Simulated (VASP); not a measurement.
Calculation: PBEsol GGA, VASP's PBE PAW potentials (set 64) (plane waves; VASP). For the alloy's cell: Run with 520 eV cut-off, 13×13×4 Γ-centred mesh, tetrahedra with Blöchl corrections, potentials Zr_sv C Hf_pv.

```tsv
end member	E (eV/atom)	V (Å³/atom)	gap (eV)
HfC (rock salt)	-11.0978	12.21	0.00
ZrC (rock salt)	-10.2863	12.75	0.00
```

An ordered cell with a fraction 0.75 of the second end member relaxes to

```
CELL_PARAMETERS angstrom
      0.00000     2.32766     2.32766
      2.32766     0.00000     2.32766
      9.31421     9.31421    -0.00357
ATOMIC_POSITIONS crystal
  Zr 0.00181 0.00181 0.99864
  Zr 0.00000 0.00000 0.25000
  Zr 0.99819 0.99819 0.50136
  C  0.50092 0.50092 0.12431
  C  0.49908 0.49908 0.37569
  C  0.49657 0.49657 0.62757
  C  0.50343 0.50343 0.87243
  Hf 0.00000 0.00000 0.75000
```

Unless said otherwise, spin-orbit coupling is left out, though it shifts the bands of the heavy elements here.

Problem. Estimate the mixing energy, the deviation from a linear volume and the gap.

Solution. Its energy is -10.4874 eV/atom, so the mixing energy is 2 meV/atom. The volume of 12.62 Å³/atom lies +0.0 % from the linear mean. The cell is without a gap at this level.
